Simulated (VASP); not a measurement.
Here is the system:

```xyz
6
Lattice="3.3830 0.0000 0.0000 -1.6915 2.9298 0.0000 0.0000 0.0000 13.9982" Properties=species:S:1:pos:R:3 pbc="T T T"
W      1.6915     0.9766    10.4986
W      0.0000     1.9532     3.4995
Se     0.0000     1.9532    12.1924
Se     1.6915     0.9766     1.8058
Se     1.6915     0.9766     5.1933
Se     0.0000     1.9532     8.8049
```

Calculation: PBE GGA, VASP's PBE PAW potentials (set 64) (plane waves; VASP). Settings: 300 eV cut-off, 4×4×4 Γ-centred mesh shifted by (0.5, 0.5, 0.5), Gaussian smearing of 0.27 eV, potentials W_sv Se.

At this cut-off the stress carries a Pulay error, which pulls relaxed volumes low.

Question: The ions, cell shape and volume are relaxed. Predict the relaxed structure.

Answer: 
```xyz
6
Lattice="3.3211 0.0000 0.0000 -1.6606 2.8762 0.0000 0.0000 0.0000 14.3379" Properties=species:S:1:pos:R:3 pbc="T T T"
W      1.6606     0.9587    10.7534
W      0.0000     1.9175     3.5845
Se     0.0000     1.9175    12.4345
Se     1.6606     0.9587     1.9034
Se     1.6606     0.9587     5.2655
Se     0.0000     1.9175     9.0724
```
Space group P6_3/mmc (194), at a tolerance of 0.03 Å.

Question: How do energy and volume change from the first to the last step?

Answer: The energy (σ→0) changes by -16.4 meV/atom and the volume by -1.3 %, in 20 ionic steps.

| step | E(σ→0) (eV) | max force (eV/Å) | pressure (GPa) | volume (Å³) |
|---|---|---|---|---|
| 1 | -43.1170 | 0.567 | -4.77 | 138.74 |
| 2 | -42.8855 | 1.613 | 10.87 | 125.37 |
| 3 | -43.2043 | 0.101 | -0.18 | 133.92 |
| 4 | -43.2044 | 0.116 | -0.09 | 133.82 |
| 5 | -43.2126 | 0.014 | 0.04 | 133.19 |
| 6 | -43.2126 | 0.025 | 0.04 | 133.14 |
| 7 | -43.2126 | 0.022 | 0.05 | 133.15 |
| 8 | -43.2128 | 0.026 | 0.01 | 133.26 |
| 9 | -43.2131 | 0.039 | -0.11 | 133.59 |
| 10 | -43.2134 | 0.064 | -0.32 | 134.25 |
| 11 | -43.2135 | 0.063 | -0.30 | 134.26 |
| 12 | -43.2136 | 0.061 | -0.30 | 134.29 |
| 13 | -43.2137 | 0.057 | -0.27 | 134.35 |
| 14 | -43.2140 | 0.047 | -0.23 | 134.47 |
| 15 | -43.2145 | 0.030 | -0.12 | 134.71 |
| 16 | -43.2151 | 0.007 | 0.04 | 135.20 |
| 17 | -43.2147 | 0.082 | 0.42 | 136.17 |
| 18 | -43.2152 | 0.033 | 0.17 | 135.53 |
| 19 | -43.2153 | 0.025 | 0.13 | 135.89 |
| 20 | -43.2155 | 0.004 | -0.02 | 136.96 |

The structure comes from a computed database's WSe2 entry; how it stands against other phases isn't given here. This run relaxes it. PBE lacks the dispersion forces that hold the WSe2 layers together, so c comes out too long. The energy is also nearly flat along c: the volume still grows from 135.89 to 136.96 Å³ in the last step, so the final c depends on where the run stops. Symmetry was kept, so distortions that lower it aren't found. The k-mesh is coarse (spacing up to 0.55 per Å, 2π included), so the numbers may not be converged in it. The run is one of a series of settings (EDIFFG = -0.01, IBRION = 2, ISIF = 3, ISMEAR = 0, NSW = 50, SIGMA = 0.272, KPOINTS 4×4×4 Γ-centred mesh shifted by (0.5, 0.5, 0.5) against the base run), some of them coarse on purpose.
